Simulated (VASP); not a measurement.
# Zr2AlN in VASP: further runs

Runs on Zr2AlN. Level: PBE. Tasks: single point.

Program: VASP 6.6.1. These are calculated values, not measurements. Logs are shortened: lines on timing, memory, paths and dates and some standing lists are left out, and cuts for length are marked.

**1. The cell of the first run**

The cell holds a disordered packing, 12 atoms: a = 5.598 Å, b = 5.822 Å, c = 6.152 Å, α = 98.56°, β = 91.19°, γ = 85.27°.

**2. Single point, PBE**

Input file INCAR:

```
SYSTEM = Zr2AlN
  PREC = Accurate
  ENCUT = 520
  EDIFF = 1E-6
  ISMEAR = 0
  SIGMA = 0.1
  LREAL = .FALSE.
  LASPH = .TRUE.
  NELM = 120
  ALGO = Normal
  ISIF = 2
  LWAVE = .FALSE.
  LCHARG = .TRUE.
  GGA = PE
  LELF = .TRUE.
  LVHAR = .TRUE.
  ISYM = 0
  NBANDS = 60
  GGA_COMPAT = .FALSE.
```

Input file KPOINTS:

```
Automatic mesh
0
G
  4 4 4
  0 0 0
```

Input file POSCAR:

```
Zr2AlN
1.0
    5.5927510484      0.2302208796     -0.0471181649
    0.2376847092      5.8009198417     -0.4286362457
   -0.0571083580     -0.4635918380      6.1345246752
Zr Al N
6 3 3
Direct
    0.2206382505      0.9489410908      0.4959012922
    0.7364557213      0.7577104012      0.6128427063
    0.8846515627      0.8165554156      0.1013269480
    0.8195349614      0.2796700572      0.8629973978
    0.3606042310      0.0091513205      0.0018088175
    0.0693218473      0.3983762687      0.3262863342
    0.2873038746      0.4649687809      0.7622519490
    0.6216243141      0.2209488189      0.4041656361
    0.4759859457      0.5684913683      0.1814760590
    0.0324751307      0.9318262432      0.8019718407
    0.5747204334      0.6347606875      0.8931899859
    0.5626477892      0.8885276415      0.3125984605
```

Potentials or basis: VASP PAW PBE potentials, release 64 (Zr_sv, Al, N).

Started as:

```sh
cat potpaw_PBE.64/Zr_sv/POTCAR potpaw_PBE.64/Al/POTCAR potpaw_PBE.64/N/POTCAR > POTCAR
mpirun -np 1 vasp_std > vasp.out
```

OUTCAR:

```text
SYSTEM = Zr2AlN
   PREC = Accurate
   ENCUT = 520
   EDIFF = 1E-6
   ISMEAR = 0
   LREAL = .FALSE.
   LASPH = .TRUE.
   NELM = 120
   ISIF = 2
   GGA = PE
   ISYM = 0

 ion  position               nearest neighbor table
   1  0.221  0.949  0.496-  10 2.20  12 2.22   8 2.96   9 3.00   6 3.01   3 3.08   2 3.12   2 3.15
                             5 3.17   5 3.23   7 3.25   6 3.39   7 3.46   4 3.47
   2  0.736  0.758  0.613-  11 2.20  10 2.23  12 2.27   6 3.06   3 3.08   9 3.10   1 3.12   1 3.15
                             8 3.17   4 3.26   8 3.31   5 3.31   3 3.34   7 3.37   4 3.37   7 3.57
   3  0.885  0.817  0.101-  12 2.22  10 2.25  11 2.36   9 2.89   8 3.07   6 3.07   2 3.08   5 3.08
                             1 3.08   5 3.13   4 3.25   4 3.29   2 3.34   7 3.43   9 3.56   6 3.68
   4  0.820  0.280  0.863-  10 2.25  11 2.37   8 2.99   9 3.00   7 3.02   6 3.16   7 3.16   3 3.25
                             2 3.26   3 3.29   5 3.31   2 3.37   5 3.45   1 3.47   8 3.60   6 3.79
   5  0.361  0.009  0.002-  10 2.23  12 2.37  11 2.41   9 2.96   8 3.00   3 3.08   3 3.13   6 3.16
                             1 3.17   7 3.22   1 3.23   2 3.31   4 3.31   7 3.34   9 3.39   4 3.45
   6  0.069  0.398  0.326-   9 2.77   8 2.86   7 2.91   1 3.01   2 3.06   3 3.07   5 3.16   4 3.16
                             8 3.23   1 3.39   9 3.52   3 3.68   4 3.79
   7  0.287  0.465  0.762-  11 2.05   9 2.77   6 2.91   4 3.02   8 3.03   4 3.16   5 3.22   1 3.25
                             5 3.34   2 3.37   3 3.43   1 3.46   2 3.57
   8  0.622  0.221  0.404-  12 1.99   9 2.67   6 2.86   1 2.96   4 2.99   5 3.00   7 3.03   3 3.07
                             2 3.17   6 3.23   2 3.31   4 3.60
   9  0.476  0.568  0.181-  11 1.97  12 2.01   8 2.67   7 2.77   6 2.77   3 2.89   5 2.96   4 3.00
                             1 3.00   2 3.10   5 3.39   6 3.52   3 3.56
  10  0.032  0.932  0.802-   1 2.20   5 2.23   2 2.23   3 2.25   4 2.25
  11  0.575  0.635  0.893-   9 1.97   7 2.05   2 2.20   3 2.36   4 2.37   5 2.41
  12  0.563  0.889  0.313-   8 1.99   9 2.01   1 2.22   3 2.22   2 2.27   5 2.37

IMPORTANT INFORMATION: All symmetrisations will be switched off!
NOSYMM: (Re-)initialisation of all symmetry stuff for point group C_1.

----------------------------------------------------------------------------------------

                                     Primitive cell

  volume of cell :     197.5712

  direct lattice vectors                    reciprocal lattice vectors
     5.592751048  0.230220880 -0.047118165     0.179111002 -0.007256139  0.001119051
     0.237684709  5.800919842 -0.428636246    -0.007037727  0.173639581  0.013056591
    -0.057108358 -0.463591838  6.134524675     0.000883973  0.012076946  0.163932710

  length of vectors
     5.597685778  5.821588620  6.152281833     0.179261415  0.174271937  0.164379340

  position of ions in fractional coordinates (direct lattice)
     0.220638251  0.948941091  0.495901292
     0.736455721  0.757710401  0.612842706
     0.884651563  0.816555416  0.101326948
     0.819534961  0.279670057  0.862997398
     0.360604231  0.009151321  0.001808817
     0.069321847  0.398376269  0.326286334
     0.287303875  0.464968781  0.762251949
     0.621624314  0.220948819  0.404165636
     0.475985946  0.568491368  0.181476059
     0.032475131  0.931826243  0.801971841
     0.574720433  0.634760687  0.893189986
     0.562647789  0.888527641  0.312598460

  ion indices of the primitive-cell ions
   primitive index   ion index
                 1           1
                 2           2
                 3           3
                 4           4
                 5           5
                 6           6
                 7           7
                 8           8
                 9           9
                10          10
                11          11
                12          12

----------------------------------------------------------------------------------------

 KPOINTS: Automatic mesh

Automatic generation of k-mesh.
 Grid dimensions read from file:
 generate k-points for:    4    4    4

 Generating k-lattice:

  Cartesian coordinates                     Fractional coordinates (reciprocal lattice)
     0.044777750 -0.001814035  0.000279763     0.250000000  0.000000000 -0.000000000
    -0.001759432  0.043409895  0.003264148    -0.000000000  0.250000000  0.000000000
     0.000220993  0.003019236  0.040983178    -0.000000000 -0.000000000  0.250000000

  Length of vectors
     0.044815354  0.043567984  0.041094835

  Shift w.r.t. Gamma in fractional coordinates (k-lattice)
     0.000000000  0.000000000  0.000000000

 Subroutine IBZKPT returns following result:
 ===========================================

 Found     36 irreducible k-points:

 Following reciprocal coordinates:
            Coordinates               Weight
  0.000000  0.000000  0.000000      1.000000
  0.250000 -0.000000  0.000000      2.000000
  0.500000 -0.000000  0.000000      1.000000
 -0.000000  0.250000 -0.000000      2.000000
  0.250000  0.250000  0.000000      2.000000
  0.500000  0.250000 -0.000000      2.000000
[... 16 lines left out ...]
  0.000000 -0.250000  0.250000      2.000000
  0.250000 -0.250000  0.250000      2.000000
 [... further k-points ...]
   k-points           NKPTS =     36   k-points in BZ     NKDIM =     36   number of bands    NBANDS=     60
   number of dos      NEDOS =    301   number of ions     NIONS =     12
   total plane-waves  NPLWV =  96768
   dimension x,y,z NGX =    42 NGY =   48 NGZ =   48
   dimension x,y,z NGXF=    84 NGYF=   96 NGZF=   96
   ions per type =               6   3   3
   NGX,Y,Z   is equivalent  to a cutoff of  12.47, 13.71, 12.97 a.u.
   NGXF,Y,Z  is equivalent  to a cutoff of  24.95, 27.41, 25.94 a.u.
 SYSTEM =  Zr2AlN
   PREC   = accura    normal or accurate (medium, high low for compatibility)
   ISTART =      0    job   : 0-new  1-cont  2-samecut
   ICHARG =      2    charge: 1-file 2-atom 10-const
   ISPIN  =      1    spin polarized calculation?
   LNONCOLLINEAR =      F non collinear calculations
   LSORBIT =      F    spin-orbit coupling
   LASPH  =      T    aspherical Exc in radial PAW
   ENCUT  =  520.0 eV  38.22 Ry    6.18 a.u.  10.41 10.82 11.44*2*pi/ulx,y,z
   NELM   =    120;   NELMIN=  2; NELMDL= -5     # of ELM steps
   EDIFF  = 0.1E-05   stopping-criterion for ELM
   LREAL  =      F    real-space projection
   EDIFFG = 0.1E-04   stopping-criterion for IOM
   NSW    =      0    number of steps for IOM
   IBRION =     -1    ionic relax: 0-MD 1-quasi-New 2-CG
   NFREE  =      0    steps in history (QN), initial steepest desc. (CG)
   ISIF   =      2    stress and relaxation
   ISYM   =      0    0-nonsym 1-usesym 2-fastsym
   POTIM  = 0.5000    time-step for ionic-motion
   TEBEG  =    0.0;   TEEND  =   0.0 temperature during run
   PSTRESS=    0.0 pullay stress
   NELECT =      96.0000    total number of electrons
   NUPDOWN=      -1.0000    fix difference up-down
   EMIN   =  10.00;   EMAX   =-10.00  energy-range for DOS
   EFERMI =   0.00;   METHOD = LEGACY
   ISMEAR =     0;   SIGMA  =   0.10  broadening in eV -4-tet -1-fermi 0-gaus
   EFERMI_NEDOS =   21; number of points for ismear=-14 and -15
   IALGO  =     38    algorithm
   IMIX   =      4    mixing-type and parameters
     AMIX     =   0.40;   BMIX     =  1.00
     AMIX_MAG =   1.60;   BMIX_MAG =  1.00
  volume/ion in A,a.u.               =      16.46       111.11
  Fermi-wavevector in a.u.,A,eV,Ry     =   1.287036  2.432145 22.537530  1.656462
  Thomas-Fermi vector in A             =   2.419075
   LORBIT       =      0    0 simple, 1 ext, 2 COOP (PROOUT), +10 PAW based schemes
   GGA     = PE    functional components
   LHFCALC =     F    Hartree Fock is set to
   AEXX    =    0.0000 exact exchange contribution
   IVDW    =     0    specifies the selected vdW correction
   LEPSILON=     F    determine dielectric tensor
   LRPA    =     F    only Hartree local field effects (RPA)
 non-spin polarized calculation
 Gauss-broadening in eV      SIGMA  =   0.10
  energy-cutoff  :      520.00
  volume of cell :      197.57
 maximum number of plane-waves:      5339
 NGX is ok and might be reduce to    42
   NGX = 21   NGY = 21   NGZ = 23

 number of electron      96.0000002 magnetization

 Free energy of the ion-electron system (eV)
  ---------------------------------------------------
  ext. energy  EPLUGINS =         0.00000000
  ---------------------------------------------------
  free energy    TOTEN  =       -96.56668741 eV

  energy without entropy =      -96.52704160  energy(sigma->0) =      -96.54686451

 E-fermi :   9.0855     XC(G=0): -11.2198

 val. band max:        9.0832928952   @ k =  -0.2500   0.2500   0.5000
 cond. band min:       9.1039178187   @ k =   0.2500   0.0000   0.2500
 fundamental gap:      0.0206249235
 Fermi energy:         9.0854677112

 k-point     1 :       0.0000    0.0000    0.0000
  band No.  band energies     occupation
      1     -39.8074      2.00000
      2     -39.7463      2.00000
      3     -39.7205      2.00000
      4     -39.4913      2.00000
      5     -39.4548      2.00000
      6     -39.1184      2.00000
[... 52 lines left out ...]
     59      11.8682      0.00000
     60      12.0542      0.00000

 k-point     2 :       0.2500   -0.0000    0.0000
  band No.  band energies     occupation
      1     -39.8030      2.00000
      2     -39.7441      2.00000
      3     -39.7232      2.00000
      4     -39.4959      2.00000
      5     -39.4544      2.00000
      6     -39.1182      2.00000
[... 1375 lines left out ...]
     59      11.9053      0.00000
     60      12.0934      0.00000

 k-point    24 :       0.2500   -0.2500    0.2500
  band No.  band energies     occupation
      1     -39.7978      2.00000
      2     -39.7455      2.00000
      3     -39.7235      2.00000
      4     -39.5003      2.00000
      5     -39.4533      2.00000
      6     -39.1189      2.00000
[... 52 lines left out ...]
     59      11.9207      0.00000
     60      12.2463      0.00000

 [... further k-points ...]

------------------------ aborting loop because EDIFF is reached ----------------------------------------

  FORCE on cell =-STRESS in cart. coord.  units (eV):
  Direction    XX          YY          ZZ          XY          YZ          ZX
  --------------------------------------------------------------------------------------
  -------------------------------------------------------------------------------------
  Total        0.2416088      0.0347662      0.0551889      0.0280561      0.0406855      0.0233898
  in kB        1.9592947      0.2819322      0.4475473      0.2275172      0.3299336      0.1896763
  external PRESSURE =       0.8962581 kB  Pullay stress =       0.0000000 kB

 VOLUME and BASIS-vectors are now :
 -----------------------------------------------------------------------------
  energy-cutoff  :      520.00
  volume of cell :      197.57
      direct lattice vectors                 reciprocal lattice vectors
     5.592751048  0.230220880 -0.047118165     0.179111002 -0.007256139  0.001119051
     0.237684709  5.800919842 -0.428636246    -0.007037727  0.173639581  0.013056591
    -0.057108358 -0.463591838  6.134524675     0.000883973  0.012076946  0.163932710

 POSITION                                       TOTAL-FORCE (eV/Angst)
 -----------------------------------------------------------------------------------
      1.43120      5.32563      2.62497        -0.027438      0.013401     -0.000031
      4.26391      4.28086      3.40002        -0.012220      0.007660     -0.034565
      5.13593      4.89346      0.22990         0.016104     -0.003293     -0.015282
      4.60064      1.41094      5.13559         0.005343      0.025658     -0.003784
      2.01884      0.13527     -0.00982         0.003722      0.009853      0.004017
      0.46375      2.17564      1.82759         0.013584      0.000686      0.002364
      1.67380      2.41002      4.46321        -0.000174     -0.004177     -0.014789
      3.50602      1.23745      2.35537        -0.008811     -0.008295      0.001378
      2.78683      3.32322      0.84717         0.001795      0.000029     -0.007513
      0.35731      5.04114      4.51877         0.015913     -0.013689      0.034479
      3.31413      3.40043      5.18013        -0.007471     -0.028611      0.023207
      3.34009      5.13889      1.51028        -0.000348      0.000776      0.010520
 -----------------------------------------------------------------------------------
    total drift:                               -0.000071     -0.000421     -0.000174

  FREE ENERGIE OF THE ION-ELECTRON SYSTEM (eV)
  ---------------------------------------------------
  free  energy   TOTEN  =       -96.5666874126 eV

  energy  without entropy=      -96.5270416003  energy(sigma->0) =      -96.54686451
```

Wall time 12 min (1 thread of Oxide Virtual Turin-like, shared host); peak memory 0.46 GiB.

Results:

* Free energy: -96.5667 eV
* Pressure: 0.1 GPa
* Largest force: 0.040 eV/Å
* Band gap on the k mesh: zero (bands 48 and 49 overlap by 0.24 eV)

Forces on the atoms (eV/Å):
```
Zr  -0.027  0.013  0.000
Zr  -0.012  0.008 -0.035
Zr   0.016 -0.003 -0.015
Zr   0.005  0.026 -0.004
Zr   0.004  0.010  0.004
Zr   0.014  0.001  0.002
Al   0.000 -0.004 -0.015
Al  -0.009 -0.008  0.001
Al   0.002  0.000 -0.008
N    0.016 -0.014  0.034
N   -0.007 -0.029  0.023
N    0.000  0.001  0.011
```

(Continued in part 2 of 2.)

The gap in the log of VASP goes by the Fermi energy; the results here count the filled bands.